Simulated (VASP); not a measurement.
Wanted: the native input for a VASP 6.6.1 run.

| Item | Value |
| --- | --- |
| Task | single point |
| Functional | PBE |
| Potentials or basis | VASP PAW PBE potentials, release 64 (Na_pv, Cr_pv) |
| Cutoff | 520 eV |
| k mesh | 8 × 8 × 8 |
| Occupations | fermi-dirac, width 0.05 eV |
| Spin | collinear spin, ferromagnetic start |
| Starting moments | [0.0, 3.0] μB |
| Further INCAR settings | ALGO = Normal; EDIFF = 1e-07; NBANDS = 20 |

The structure of NaCr lies in POSCAR:

```
NaCr
1.0
    3.2638326300      0.0000000000      0.0000000000
    0.0000000000      3.2638326300      0.0000000000
    0.0000000000      0.0000000000      3.2638326300
Na Cr
1 1
Direct
    0.5000000000      0.5000000000      0.5000000000
    0.0000000000      0.0000000000      0.0000000000
```

The cell was built by a generator and needn't be a form met in nature.

One way to write it, as run:

INCAR

```
PREC = Accurate ; ENCUT = 520
EDIFF = 1E-7 ; ISMEAR = -1
SIGMA = 0.05 ; LREAL = F
LASPH = T ; NELM = 150
ALGO = Normal ; ISIF = 2
LWAVE = F ; LCHARG = F
ISPIN = 2 ; MAGMOM = 0 3
LORBIT = 11 ; LMAXMIX = 4
GGA = PE ; NBANDS = 20
```

KPOINTS

```
Automatic mesh
0
Gamma
  8 8 8
```

Potentials or basis: VASP PAW PBE potentials, release 64 (Na_pv, Cr_pv).

Command:

```console
$ cat potpaw_PBE.64/Na_pv/POTCAR potpaw_PBE.64/Cr_pv/POTCAR > POTCAR
$ mpirun -np 1 vasp_std > vasp.out
```

It gave:

The pressure is 15.5 GPa, the band gap on the k mesh is none (metal or under the smearing width) and the net moment is 4.52 μB per cell. The site moments are Na +0.01; Cr +3.91 μB. The valence electrons inside the program's atomic spheres are Na 6.20; Cr 10.58.

Caveat: so large a pressure means that the cell lies far from this level's equilibrium, or that cutoff or potentials fall short.

Run time: 45 s on 1 thread of Intel(R) Xeon(R) Platinum 8175M CPU @ 2.50GHz (Skylake/Cascade Lake), with other jobs on the host, peak memory 0.17 GiB.
